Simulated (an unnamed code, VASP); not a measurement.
## Cross-check of SnTeSe between VASP and the unnamed code

Wanted: the spread between two codes on one cell, functional and k mesh. The cell is taken from a series of runs on this material, whose earlier steps may have relaxed, scaled, displaced or heated it; both programs get it as it stands.

Calculated with the unnamed code; plane waves, with VASP 6.6.1 beside it; PBE.

## (1) Starting point

The cell holds 3 atoms: 1 Sn, 1 Se and 1 Te. Its edges and angles: a = 3.993 Å, b = 4.083 Å, c = 30.000 Å, α = 90.0°, β = 90.0°, γ = 119.3°. Vacuum lies along c.

## (2) the unnamed code: zone-centre phonons, PBE

The unnamed code runs on its PAW soft_1 files.

Second derivatives magnify differences that forces hide, and they need a tight electronic threshold.

File input.yaml:

```yaml
crystal:
  lattice:
    - [3.9926122787, 0.0, 0.0]
    - [-1.9963061393, 3.5614347706, 0.0]
    - [0.0, 0.0, 30.0]
  atoms:
    - { symbol: Sn, position: [-0.0020093231, -0.0040186463, 0.3351191392] }
    - { symbol: Se, position: [0.3327262456, 0.6654524912, 0.3866729345] }
    - { symbol: Te, position: [0.6692830775, 0.338566155, 0.2748745927] }
  periodic: [true, true, false]
kpoints:
  mp_grid: { grid: [12, 12, 1] }
hamiltonian:
  xc: pbe
  pseudopotentials: { kind: paw, paw: { folder: soft_1 } }
scf:
  occupations: { method: methfessel_paxton, width: 0.2 }
output:
  eigenvalues: true
phonons:
  method: dfpt
```

The run is started by

```console
> dft run input.yaml --threads 8 --pin off --max-ram 16384MiB --backend cpu --events-out ev --progress --plain --runs-dir out
```

Numbers of over 12 decimals in the logs are rounded to 6 here.

The log of the run:

```text
zone centre: on kpoints.mp_grid the ground state, and the responses unless they are solved on pairs of k-points, stand on 43 of the mesh's 144 k-points, reduced under 2 symmetry operations, with k and −k counted as one. Each operation leaves every solved displacement unchanged or reverses it
Engine: dft, x86_64-unknown-linux-gnu
Pseudopotentials: kind: paw
Pseudopotential: Sn, paw, valence charge 14, recommended cutoff 420 eV (normal), soft_1/Sn.paw
Pseudopotential: Se, paw, valence charge 16, recommended cutoff 420 eV (normal), soft_1/Se.paw
Pseudopotential: Te, paw, valence charge 16, recommended cutoff 420 eV (normal), soft_1/Te.paw
Functional definition: PBE
  parameter kappa = 0.804
  parameter beta = 0.066725
  exchange = pbe_x(kappa = kappa, mu = beta*pi^2/3)
  correlation = pbe_c(beta = beta)
Crystal: 3 atoms, lattice volume = 426.583 Å³
Basis set: ecut = 420 eV, 8321 PW (Γ), exchange–correlation on 60×60×432 points (8 copies of the dense FFT grid, shifted against one another)
Bands: 28, of which v1, the nominal top of the filled ones, is band 23 counted from 1 (22 counted from 0)
Symmetry: 2 space group operations
k-points: 43 of 144 (time reversal used)
Non-local potential: Sn, projectors of the file, l = 0: 2, l = 1: 2, l = 2: 2, l = 3: 1
Non-local potential: Se, projectors of the file, l = 0: 2, l = 1: 2, l = 2: 3, l = 3: 1
Non-local potential: Te, projectors of the file, l = 0: 2, l = 1: 2, l = 2: 2, l = 3: 1
PAW form: soft (Blöchl's): semilocal exchange-correlation on the pseudo side does not see the compensation charge
PAW one-centre angular grid: Sn, 590 points (default); XC on 64 Gauss nodes
PAW one-centre angular grid: Se, 590 points (default); XC on 64 Gauss nodes
PAW one-centre angular grid: Te, 590 points (default); XC on 64 Gauss nodes
Initial density: superposition of atomic densities (neutral atoms: chi_scale 0, normalization atom)
Initial wavefunctions: pseudopotential atomic-orbital guess
Functional: x = pbe(κ = 0.804, μ = 0.219515), c = pbe(β = 0.066725)
iter 1 solved again at ethr=2.01e-3 eV; its pass at ethr=3.10e-3 eV (dr2=9.24e-1 eV) is discarded
SCF iter   1: F=—  HF=-18474.143053 eV  |F-HF|=—  |Δ(HF+E_count)|=         —  Δρ=1.11e-2  dr2=9.36e-1  ethr=2.01e-3  ⟨swp⟩=1.1  Hψ=9416  notcnv=0
preconditioner: auto → LDOS  [metal: Δε(μ)=0.113 eV  Ē_g=8.917 eV  σ=0.200 eV  W_gap=0.45  n_scr=50 (ndim 8)  ℏωp=7.2 eV  f_vac=0.755  D(μ)=0.78/eV (n_scr^D=4)  β→1.0]
SCF iter   2: F=—  HF=-18474.120960 eV  |F-HF|=—  |Δ(HF+E_count)|=   2.21e-2  S|Δr|=    0.00e0  Δρ=7.84e-3  dr2=1.32e0  ethr=2.01e-3  ⟨swp⟩=4.1  Hψ=3058  notcnv=0  defer=9
SCF iter   3: F=—  HF=-18473.948110 eV  |F-HF|=—  |Δ(HF+E_count)|=   1.73e-1  S|Δr|=    0.00e0  Δρ=1.57e-3  dr2=6.57e-2  ethr=2.01e-3  ⟨swp⟩=3.3  Hψ=2158  notcnv=0  defer=13
SCF iter   4: F=—  HF=-18473.943366 eV  |F-HF|=—  |Δ(HF+E_count)|=   4.74e-3  S|Δr|=    0.00e0  Δρ=5.73e-4  dr2=2.72e-3  ethr=1.43e-4  ⟨swp⟩=2.4  Hψ=1858  notcnv=0  defer=13
SCF iter   5: F=—  HF=-18473.942711 eV  |F-HF|=—  |Δ(HF+E_count)|=   6.55e-4  S|Δr|=    0.00e0  Δρ=1.24e-4  dr2=9.96e-5  ethr=5.91e-6  ⟨swp⟩=3.0  Hψ=1978  notcnv=0  defer=13
SCF iter   6: F=—  HF=-18473.942775 eV  |F-HF|=—  |Δ(HF+E_count)|=   6.40e-5  S|Δr|=    0.00e0  Δρ=4.22e-5  dr2=2.02e-5  ethr=2.17e-7  ⟨swp⟩=3.4  Hψ=2379  notcnv=0  defer=13
SCF iter   7: F=—  HF=-18473.942777 eV  |F-HF|=—  |Δ(HF+E_count)|=   2.03e-6  S|Δr|=    0.00e0  Δρ=1.29e-5  dr2=6.60e-7  ethr=4.40e-8  ⟨swp⟩=2.9  Hψ=1932  notcnv=0  defer=13
SCF iter   8: F=—  HF=-18473.942825 eV  |F-HF|=—  |Δ(HF+E_count)|=   4.78e-5  S|Δr|=    0.00e0  Δρ=4.78e-6  dr2=1.45e-7  ethr=1.43e-9  ⟨swp⟩=3.1  Hψ=2419  notcnv=0  defer=13
SCF iter   9: F=—  HF=-18473.942825 eV  |F-HF|=—  |Δ(HF+E_count)|=   1.69e-8  S|Δr|=    0.00e0  Δρ=1.30e-6  dr2=6.22e-9  ethr=3.14e-10  ⟨swp⟩=2.9  Hψ=2170  notcnv=0  defer=13
SCF iter  10: F=—  HF=-18473.942825 eV  |F-HF|=—  |Δ(HF+E_count)|=   4.22e-8  S|Δr|=    0.00e0  Δρ=4.42e-7  dr2=1.18e-9  ethr=1.35e-11  ⟨swp⟩=3.0  Hψ=2532  notcnv=0  defer=13
SCF iter  11: F=—  HF=-18473.942825 eV  |F-HF|=—  |Δ(HF+E_count)|=   2.04e-9  S|Δr|=    0.00e0  Δρ=9.81e-8  dr2=3.74e-11  ethr=2.56e-12  ⟨swp⟩=2.9  Hψ=2362  notcnv=0  defer=13
SCF iter  12: F=-18473.942825 eV  HF=-18473.942825 eV  |F-HF|=2.98e-10  |Δ(HF+E_count)|=   1.27e-9  S|Δr|=    0.00e0  Δρ=2.99e-8  dr2=2.90e-12  ethr=1.00e-12  ⟨swp⟩=17.0  Hψ=8547  notcnv=0
SCF 1 converged in 12 iterations: F = -18473.942825 eV  dr2 = 2.90e-12
  greatest PAW one-centre occupation: 1.000 electrons in one spin orbital (limit 2), on the Se atom at site 1 (counted from 0), in its partial waves of l = 2
DFPT response loops at Γ: preconditioner auto → none (partly filled bands, converged f_vac=0.760); β = 0.50; Broyden in place of MSR1
SCF converged after 12 iterations
Stability not checked: this state was not tested for a lower state beside it, because cold or Methfessel-Paxton smearing, or corrected tetrahedra, fill the levels in a way that the test cannot read (fill_not_monotonic; see scf.lower_state_search)
Free energy (F): -18473.942825 eV
Harris-Foulkes:  -18473.942825 eV  (|F-HF|=2.98e-10)
Internal energy: -18473.943345 eV  (E = F + TS)
E sigma→0 (E₀):  -18473.942955 eV
Entropy (-TS):   0.000521 eV (0.174 meV/atom)
Fermi energy:    -5.351031 eV
--- Per-component energies (eV) ---
  E_band       = -1375.874221
  E_kinetic    = 448.601285
  E_local      = -83490.300908  (includes V_loc(G=0)·N_el)
  E_nonlocal   = -143.426865
  E_hartree    = 41494.735888
  E_xc         = -331.311228
  E_vxc        = -269.772722  (∫ρ·V_xc dr)
  E_paw        = -11172.504197  (= ΣΔE_a)
  E_vpaw       = -910.446863  (= ΣTr[D̂ρ^β])
  E_aug_tail   = 0.000030  (compensation charges beyond the density's cutoff)
  E_ewald      = 34720.262650
  E_smearing   = 0.000521  (= −TS)
  E_closure    = -0.000000  (closes the sum)
  Σ components = -18473.942825   (vs F -18473.942825, Δ=0.00e0)
--- Band table (eV; the first three rows and the last of 43) ---
  k-point 0: bands = [... 19 lower, -6.5319, -6.4753, -5.4816, -5.2460, -4.7616, -2.7937, -1.8910 (-1.8910°), -1.7364, ... 1 higher]
  k-point 1: bands = [... 19 lower, -6.7213, -6.5935, -5.9276, -5.2757, -4.3914, -2.3744, -1.9749 (-1.9749°), -1.5955, ... 1 higher]
  k-point 2: bands = [... 19 lower, -6.8906, -6.8754, -6.5041, -5.3686, -4.0797, -2.3205, -1.2856 (-1.2856°), -1.2562, ... 1 higher]
  k-point 42: bands = [... 19 lower, -8.8179, -7.9476, -6.8356, -6.1762, -4.4144, -1.5900, -0.7911, -0.4581, ... 1 higher]
  ° read free of the cell's end (the report's vacuum.weakly_bound_levels)
--- Phonons (Γ-DFPT): 9 representative perturbations + reference, on 43 of 144 k-points (Σ response iterations 35) ---
  k mesh reduced under 2 symmetry operations, with k and −k counted as one. Each operation leaves every solved displacement unchanged or reverses it
  ASR residual: 4.118e-5 → 0.000e0 eV/Å²; symmetrization residual: 1.241e-5 eV/Å²
  ASR residual per site (eV/Å²): 3.95e-5 2.44e-5 4.12e-5
  Γ frequencies (cm⁻¹): 0.00 0.00 0.00 73.85 80.91 106.86 115.87 132.00 204.12
  non-analytic LO–TO correction: not included (Born effective charges unavailable; polar crystals: no LO–TO splitting at Γ)
```

Elapsed: 61 s, on 8 threads of AMD EPYC 7B13 (Zen 3), shared host; peak memory 2.4 GiB.

(Part 1 of 2 ends here.)

[Lines on the potential files, build, host, timing and source positions are cut from VASP's logs without a mark.]

[Logs are printed without paths, hosts, clocks, repeated set-up lines and the standing remarks that a program may print on its own settings, such as how far it seeks lower states.]

[Hosts, paths, dates, database ids (printed as entryN), source tags and the programs' standing remarks are cut or masked in the printed files.]

[VASP runs that did not converge can be left out without a line of their own.]
